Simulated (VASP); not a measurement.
Output of a VASP run:

OSZICAR:
```
       N       E                     dE             d eps       ncg     rms          rms(c)
DAV:   1     0.448459848730E+02    0.44846E+02   -0.10190E+04   560   0.128E+03
DAV:   2    -0.626900766123E+02   -0.10754E+03   -0.10431E+03   698   0.265E+02
DAV:   3    -0.672165385277E+02   -0.45265E+01   -0.45165E+01   620   0.495E+01
DAV:   4    -0.672493790956E+02   -0.32841E-01   -0.32838E-01   674   0.503E+00
DAV:   5    -0.672498046456E+02   -0.42555E-03   -0.42555E-03   650   0.558E-01    0.306E+00
DAV:   6    -0.615640214441E+02    0.56858E+01   -0.23901E+00   560   0.153E+01    0.365E+00
DAV:   7    -0.613918429468E+02    0.17218E+00   -0.27958E-01   560   0.560E+00    0.166E+00
DAV:   8    -0.615883768386E+02   -0.19653E+00   -0.51074E-01   572   0.603E+00    0.899E-01
DAV:   9    -0.614357729356E+02    0.15260E+00   -0.13314E-01   572   0.384E+00    0.753E-01
DAV:  10    -0.615353728341E+02   -0.99600E-01   -0.64443E-02   572   0.230E+00    0.983E-02
DAV:  11    -0.615259560185E+02    0.94168E-02   -0.56012E-02   578   0.299E+00    0.374E-01
DAV:  12    -0.615332954544E+02   -0.73394E-02   -0.26465E-03   596   0.376E-01    0.409E-01
DAV:  13    -0.615365031967E+02   -0.32077E-02   -0.26988E-04   602   0.190E-01    0.365E-01
DAV:  14    -0.615418146936E+02   -0.53115E-02   -0.88070E-03   560   0.857E-01    0.182E-01
DAV:  15    -0.615457929745E+02   -0.39783E-02   -0.20178E-03   560   0.518E-01    0.210E-01
DAV:  16    -0.615457853269E+02    0.76475E-05   -0.11359E-04   584   0.120E-01    0.127E-01
DAV:  17    -0.615457795157E+02    0.58112E-05   -0.74553E-05   602   0.673E-02    0.344E-02
DAV:  18    -0.615457914948E+02   -0.11979E-04   -0.13012E-05   590   0.410E-02    0.692E-03
DAV:  19    -0.615457917825E+02   -0.28776E-06   -0.25134E-06   596   0.191E-02    0.842E-03
DAV:  20    -0.615457945721E+02   -0.27896E-05   -0.15624E-06   566   0.158E-02    0.122E-03
DAV:  21    -0.615457947195E+02   -0.14738E-06   -0.21217E-07   596   0.520E-03    0.117E-03
DAV:  22    -0.615457947913E+02   -0.71813E-07   -0.10317E-07   438   0.435E-03
   1 F= -.61545795E+02 E0= -.61545795E+02  d E =-.310085E-13
```

OUTCAR:
```
------------------------ aborting loop because EDIFF is reached ----------------------------------------
  FORCE on cell =-STRESS in cart. coord.  units (eV):
  Direction    XX          YY          ZZ          XY          YZ          ZX
  --------------------------------------------------------------------------------------
  Total       -0.2940988     -0.2940988     -0.2940988     -0.0000000      0.0000000      0.0000000
  in kB       -8.1016122     -8.1016122     -8.1016122     -0.0000000      0.0000000      0.0000000
  external PRESSURE =      -8.1016122 kB  Pullay stress =       0.0000000 kB
  volume of cell :       58.16
      direct lattice vectors                 reciprocal lattice vectors
     3.874456554  0.000000000  0.000000000     0.258100713  0.000000000  0.000000000
     0.000000000  3.874456554  0.000000000     0.000000000  0.258100713  0.000000000
     0.000000000  0.000000000  3.874456554     0.000000000  0.000000000  0.258100713
 POSITION                                       TOTAL-FORCE (eV/Angst)
 -----------------------------------------------------------------------------------
      0.00000      0.00000      0.00000         0.000000      0.000000      0.000000
      1.93723      1.93723      1.93723         0.000000      0.000000      0.000000
 -----------------------------------------------------------------------------------
    total drift:                                0.000000      0.000000     -0.000000
  FREE ENERGIE OF THE ION-ELECTRON SYSTEM (eV)
  ---------------------------------------------------
  free  energy   TOTEN  =       -61.5457947913 eV

  energy  without entropy=      -61.5457947913  energy(sigma->0) =      -61.54579479
```
(Selected blocks of OUTCAR.)

### POSCAR
```
TlCl
1
    3.8744565538     0.0000000000     0.0000000000
    0.0000000000     3.8744565538     0.0000000000
    0.0000000000     0.0000000000     3.8744565538
Tl Cl
1 1
Direct
  0.0000000000   0.0000000000   0.0000000000
  0.5000000000   0.5000000000   0.5000000000
```

**Question.** Write an INCAR and KPOINTS that could have produced this output.

**Answer.** One answer among several that fit: the input of the run itself, r2SCAN meta-GGA, plane waves, VASP's PBE PAW potentials (set 64).

File KPOINTS:
```
K-points
0
Gamma
  7 7 7
0 0 0
```

INCAR:
```
SYSTEM=TlCl
PREC=Accurate; ENCUT=520; LREAL=F
LASPH=T
EDIFF=1E-7; NELM=100; ALGO=Normal
LMAXMIX=4; LMIXTAU=T
ISMEAR=0; SIGMA=0.05
METAGGA=R2SCAN
ISIF=2
LWAVE=F; LCHARG=F
```

POTCAR, in this order: Tl_d Cl (PBE.64 set). Program: vasp_std.

The compound is TlCl in the CsCl type structure. This cell is one point of a volume scan, at 1.03 of the reference volume.
